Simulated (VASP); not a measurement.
Calculation: PBEsol GGA, VASP's PBE PAW potentials (set 64) (plane waves; VASP).

The input files of a VASP run:

KPOINTS:
```
Automatic mesh
0
Gamma
4 4 1
0.5 0.5 0
```

**INCAR**
```
ALGO  =  Normal
DIPOL  =  0.5 0.5 0.49
EDIFF  =  1E-6
ENCUT  =  400
GGA  =  PS
IDIPOL  =  3
ISIF  =  2
ISMEAR  =  -1
LASPH  =  .TRUE.
LCHARG  =  .FALSE.
LDIPOL  =  .TRUE.
LMAXMIX  =  4
LREAL  =  .FALSE.
LWAVE  =  .FALSE.
NELM  =  100
PREC  =  Accurate
SIGMA  =  0.1
SYSTEM  =  PbF2
```

POSCAR:
```
PbF2
1
    4.2250050000     0.0000000000     0.0000000000
   -4.2250050000     4.2250050000     0.0000000000
    0.0000000000     0.0000000000    24.3529000000
F Pb
8 4
Direct
  0.5000000000   0.5000000000   0.4089040000
  0.5000000000   0.0000000000   0.4089040000
  0.5000000000   0.0000000000   0.2874400000
  0.5000000000   0.5000000000   0.2874400000
  0.5000000000   0.5000000000   0.6518280000
  0.5000000000   0.0000000000   0.6518280000
  0.5000000000   0.0000000000   0.5303640000
  0.5000000000   0.5000000000   0.5303640000
  0.0000000000   0.0000000000   0.4696360000
  0.0000000000   0.5000000000   0.3481720000
  0.0000000000   0.0000000000   0.7125600000
  0.0000000000   0.5000000000   0.5910960000
```

POTCAR, in this order: F Pb_d (PBE.64 set). Program: vasp_std.

Output of the run:

File OUTCAR:
```
 ion  position               nearest neighbor table
   1  0.500  0.500  0.409-   9 2.58  10 2.58  10 2.58   9 2.58
   2  0.500  0.000  0.409-   9 2.58  10 2.58   9 2.58  10 2.58
   3  0.500  0.000  0.287-  10 2.58  10 2.58
   4  0.500  0.500  0.287-  10 2.58  10 2.58
   5  0.500  0.500  0.652-  11 2.58  12 2.58  12 2.58  11 2.58
   6  0.500  0.000  0.652-  11 2.58  12 2.58  11 2.58  12 2.58
   7  0.500  0.000  0.530-   9 2.58   9 2.58  12 2.58  12 2.58
   8  0.500  0.500  0.530-   9 2.58   9 2.58  12 2.58  12 2.58
   9  0.000  0.000  0.470-   7 2.58   8 2.58   7 2.58   8 2.58   2 2.58   1 2.58   1 2.58   2 2.58
  LATTYP: Found a simple tetragonal cell.
 ALAT       =     4.2250050000
 C/A-ratio  =     5.7639931787
 Subroutine PRICEL returns:
 Original cell was already a primitive cell.
 Subroutine GETGRP returns: Found  8 space group operations
The static configuration has the point symmetry C_4v.
The dynamic configuration has the point symmetry C_4v.
 Subroutine INISYM returns: Found  8 space group operations
 Subroutine IBZKPT returns following result:
 Found      6 irreducible k-points:

 Following reciprocal coordinates:
            Coordinates               Weight
  0.125000  0.125000  0.000000      8.000000
...
```

**OSZICAR**
```
       N       E                     dE             d eps       ncg     rms          rms(c)
DAV:   1     0.128061162479E+04    0.12806E+04   -0.47305E+04   836   0.133E+03
DAV:   2     0.135592796845E+03   -0.11450E+04   -0.10880E+04   926   0.416E+02
DAV:   3    -0.580293287596E+02   -0.19362E+03   -0.19089E+03  1032   0.208E+02
DAV:   4    -0.654782899848E+02   -0.74490E+01   -0.74137E+01  1008   0.497E+01
DAV:   5    -0.657253270797E+02   -0.24704E+00   -0.24682E+00  1039   0.787E+00    0.145E+01
DAV:   6    -0.770484797991E+02   -0.11323E+02   -0.26550E+01  1437   0.949E+01    0.426E+01
DAV:   7    -0.618426255853E+02    0.15206E+02   -0.22083E+02  1362   0.248E+01    0.826E+00
DAV:   8    -0.601228108823E+02    0.17198E+01   -0.43578E+00  1040   0.770E+00    0.683E+00
DAV:   9    -0.556224797066E+02    0.45003E+01   -0.13924E+00  1253   0.174E+01    0.383E+00
DAV:  10    -0.546101216821E+02    0.10124E+01   -0.11379E+00  1029   0.572E+00    0.273E+00
DAV:  11    -0.545006213227E+02    0.10950E+00   -0.12169E-01  1077   0.140E+00    0.243E+00
DAV:  12    -0.547110322454E+02   -0.21041E+00   -0.86926E-02  1202   0.213E+00    0.270E+00
DAV:  13    -0.546113750108E+02    0.99657E-01   -0.87579E-02  1080   0.160E+00    0.303E+00
DAV:  14    -0.548076123257E+02   -0.19624E+00   -0.18306E-01  1296   0.438E+00    0.779E+00
DAV:  15    -0.544971337241E+02    0.31048E+00   -0.51268E-02   933   0.926E-01    0.646E+00
DAV:  16    -0.543213868875E+02    0.17575E+00   -0.39043E+00  1293   0.212E+00    0.299E+00
DAV:  17    -0.542053601263E+02    0.11603E+00   -0.59946E-02  1080   0.215E+00    0.295E+00
DAV:  18    -0.542148767724E+02   -0.95166E-02   -0.12101E+00  1210   0.137E+00    0.245E+00
DAV:  19    -0.541343754955E+02    0.80501E-01   -0.67945E-03   912   0.553E-01    0.152E+00
DAV:  20    -0.541023107612E+02    0.32065E-01   -0.79100E-03  1200   0.434E-01    0.303E-01
DAV:  21    -0.541029885853E+02   -0.67782E-03   -0.14180E-03   941   0.159E-01    0.255E-01
DAV:  22    -0.541056539464E+02   -0.26654E-02   -0.19194E-03  1050   0.120E-01    0.540E-01
DAV:  23    -0.541029018039E+02    0.27521E-02   -0.85422E-04   980   0.126E-01    0.520E-02
DAV:  24    -0.541031485710E+02   -0.24677E-03   -0.18430E-04   897   0.488E-02    0.417E-02
DAV:  25    -0.541034354341E+02   -0.28686E-03   -0.63111E-05   967   0.392E-02    0.902E-02
DAV:  26    -0.541035030443E+02   -0.67610E-04   -0.60207E-05   926   0.399E-02    0.847E-02
DAV:  27    -0.541034759681E+02    0.27076E-04   -0.10816E-05   765   0.180E-02    0.289E-02
DAV:  28    -0.541035191301E+02   -0.43162E-04   -0.70092E-06   710   0.116E-02    0.250E-02
DAV:  29    -0.541035440637E+02   -0.24934E-04   -0.77039E-06   821   0.136E-02    0.311E-02
DAV:  30    -0.541035369691E+02    0.70946E-05   -0.35127E-06   674   0.106E-02    0.838E-03
DAV:  31    -0.541035442820E+02   -0.73129E-05   -0.67726E-07   535   0.506E-03    0.389E-03
DAV:  32    -0.541035461369E+02   -0.18549E-05   -0.29504E-07   519   0.282E-03    0.180E-03
DAV:  33    -0.541035468461E+02   -0.70914E-06   -0.10875E-07   500   0.206E-03
   1 F= -.54103547E+02 E0= -.53971476E+02  d E =-.264142E+00
```

File OUTCAR:
```
------------------------ aborting loop because EDIFF is reached ----------------------------------------
  FORCE on cell =-STRESS in cart. coord.  units (eV):
  Direction    XX          YY          ZZ          XY          YZ          ZX
  --------------------------------------------------------------------------------------
  Total      -16.3319758    -16.3319758    -15.9053793      0.0000000     -0.0000000      0.0000000
  in kB      -60.1927480    -60.1927480    -58.6204939      0.0000000     -0.0000000      0.0000000
  external PRESSURE =     -59.6686633 kB  Pullay stress =       0.0000000 kB
  volume of cell :      434.72
      direct lattice vectors                 reciprocal lattice vectors
     4.225005000  0.000000000  0.000000000     0.236686110  0.236686110  0.000000000
    -4.225005000  4.225005000  0.000000000     0.000000000  0.236686110  0.000000000
     0.000000000  0.000000000 24.352900000     0.000000000  0.000000000  0.041062871
 POSITION                                       TOTAL-FORCE (eV/Angst)
 -----------------------------------------------------------------------------------
      0.00000      2.11250      9.95800        -0.000000      0.000000      0.519174
      2.11250      0.00000      9.95800        -0.000000      0.000000      0.519174
      2.11250      0.00000      7.00000         0.000000     -0.000000      1.520835
      0.00000      2.11250      7.00000         0.000000     -0.000000      1.520835
      0.00000      2.11250     15.87390         0.000000     -0.000000      0.474314
      2.11250      0.00000     15.87390         0.000000      0.000000      0.474314
      2.11250      0.00000     12.91590         0.000000      0.000000      0.534680
      0.00000      2.11250     12.91590        -0.000000      0.000000      0.534680
      0.00000      0.00000     11.43700        -0.000000      0.000000     -1.097149
     -2.11250      2.11250      8.47900        -0.000000      0.000000     -3.304412
      0.00000      0.00000     17.35290        -0.000000      0.000000     -0.646035
     -2.11250      2.11250     14.39490        -0.000000      0.000000     -1.050412
 -----------------------------------------------------------------------------------
    total drift:                               -0.000000      0.000001      0.004888
  FREE ENERGIE OF THE ION-ELECTRON SYSTEM (eV)
  ---------------------------------------------------
  free  energy   TOTEN  =       -54.1035468461 eV

  energy  without entropy=      -53.8394051480  energy(sigma->0) =      -53.97147600
```
(Selected blocks of OUTCAR.)

At this cut-off the stress carries a Pulay error, which pulls relaxed volumes low. The cell holds a wide vacuum, so values per volume refer to the whole cell.

The cell is an unrelaxed, slightly strained (001) slab of fluorite-type PbF2 with vacuum. It ends in F on the lower side and in Pb on the upper, so it is polar. The run gives partly filled levels at the Fermi energy, which should not be read as metallic behaviour of bulk PbF2, an insulator.
